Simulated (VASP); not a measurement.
GaP (zinc blende): the LDA highest Γ mode (no LO-TO splitting) against the volume, with the cell scaled uniformly; LDA's own equilibrium is at 19.574 Å³/atom. VASP (PAW), 400 eV cut-off, 10×10×10 Γ-centred mesh, Gaussian smearing of 0.010 eV, potentials Ga_d P.  These are the first row's settings; the mesh is finer where the gap is small. Fit ln ω as a straight line in ln V.

| V (Å³/atom) | ln(ω/cm⁻¹) |
|---|---|
| 17.813 | 6.0138 |
| 18.4 | 5.9751 |
| 18.987 | 5.9365 |
| 19.574 | 5.9002 |
| 20.162 | 5.8649 |
| 20.749 | 5.8293 |

Problem. Fit the rows as the text says and predict the value at 17.225.

Solution. The slope is -1.21, a mode Grüneisen parameter of 1.21. The line misses the rows by up to 0.0005 and gives 6.0545 at 17.225. The run gave 6.0525, -0.0020 from the line.

Left out are failed runs and those whose mesh is unfit for this quantity.

The compound is GaP in the zinc blende structure.
